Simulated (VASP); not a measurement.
Output of a VASP run:

**OSZICAR**
```
       N       E                     dE             d eps       ncg     rms          rms(c)
DAV:   1     0.102577813890E+03    0.10258E+03   -0.96756E+03   584   0.122E+03
DAV:   2     0.307339971837E+01   -0.99504E+02   -0.96150E+02   674   0.240E+02
DAV:   3    -0.141936344984E+01   -0.44928E+01   -0.44842E+01   632   0.449E+01
DAV:   4    -0.144539893859E+01   -0.26035E-01   -0.26034E-01   674   0.426E+00
DAV:   5    -0.144563205322E+01   -0.23311E-03   -0.23311E-03   662   0.404E-01    0.237E+00
DAV:   6    -0.105679066034E+01    0.38884E+00   -0.77535E-01   622   0.497E+00    0.123E+00
DAV:   7    -0.101856759468E+01    0.38223E-01   -0.19358E-01   566   0.239E+00    0.809E-01
DAV:   8    -0.101710918076E+01    0.14584E-02   -0.25538E-02   572   0.122E+00    0.108E-01
DAV:   9    -0.101683881166E+01    0.27037E-03   -0.21201E-03   626   0.294E-01    0.812E-02
DAV:  10    -0.101704151593E+01   -0.20270E-03   -0.61841E-04   572   0.199E-01    0.270E-02
DAV:  11    -0.101704617296E+01   -0.46570E-05   -0.43916E-05   608   0.547E-02    0.954E-03
DAV:  12    -0.101704818919E+01   -0.20162E-05   -0.29556E-06   574   0.156E-02    0.256E-03
DAV:  13    -0.101704869023E+01   -0.50104E-06   -0.60243E-07   400   0.908E-03
   1 F= -.10170487E+01 E0= -.10170487E+01  d E =-.101705E+01
```

File OUTCAR:
```
------------------------ aborting loop because EDIFF is reached ----------------------------------------
  FORCE on cell =-STRESS in cart. coord.  units (eV):
  Direction    XX          YY          ZZ          XY          YZ          ZX
  --------------------------------------------------------------------------------------
  Total       -0.0002772     -0.0002772     -0.0002772      0.0000000      0.0000000     -0.0000000
  in kB       -0.0062134     -0.0062134     -0.0062134      0.0000000      0.0000000     -0.0000000
  external PRESSURE =      -0.0062134 kB  Pullay stress =       0.0000000 kB
  volume of cell :       71.47
      direct lattice vectors                 reciprocal lattice vectors
     4.149858626  0.000000000  0.000000000     0.240972064  0.000000000  0.000000000
     0.000000000  4.149858626  0.000000000     0.000000000  0.240972064  0.000000000
     0.000000000  0.000000000  4.149858626     0.000000000  0.000000000  0.240972064
  FREE ENERGIE OF THE ION-ELECTRON SYSTEM (eV)
  ---------------------------------------------------
  free  energy   TOTEN  =        -1.0170486902 eV

  energy  without entropy=       -1.0170486902  energy(sigma->0) =       -1.01704869

 reached required accuracy - stopping structural energy minimisation
```
(Selected blocks of OUTCAR.)

File POSCAR:
```
TlBr
1
    4.1498586258    -0.0000000000     0.0000000000
    0.0000000000     4.1498586258    -0.0000000000
   -0.0000000000     0.0000000000     4.1498586258
Tl Br
1 1
Direct
  0.0000000000   0.0000000000   0.0000000000
  0.5000000000   0.5000000000   0.5000000000
```

Task: Write an INCAR and KPOINTS that could have produced this output.

Result: This is not unique; one that fits is the input of the run itself, vdW-DF2, plane waves, VASP's PBE PAW potentials (set 64).

### KPOINTS
```
Automatic mesh
0
Gamma
6 6 6
0 0 0
```

### INCAR
```
! general
SYSTEM  =TlBr
PREC    =Accurate
ENCUT   =520
LREAL   =.FALSE.
LASPH   =.TRUE.

! electronic loop
EDIFF   =1E-6
NELM    =100
ALGO    =Normal
LMAXMIX =4

! smearing
ISMEAR  =0
SIGMA   =0.05

! functional
GGA     =ML
LUSE_VDW=.TRUE.
AGGAC   =0.0
ZAB_VDW =-1.8867

! ions
IBRION  =2
NSW     =60
ISIF    =3
EDIFFG  =-0.01

! output
LWAVE   =.FALSE.
LCHARG  =.FALSE.
```

POTCAR, in this order: Tl_d Br (PBE.64 set). Program: vasp_std.

The compound is TlBr in the CsCl type structure. It was relaxed first, which changed the volume by +13 %. The start is the result of an earlier pass.
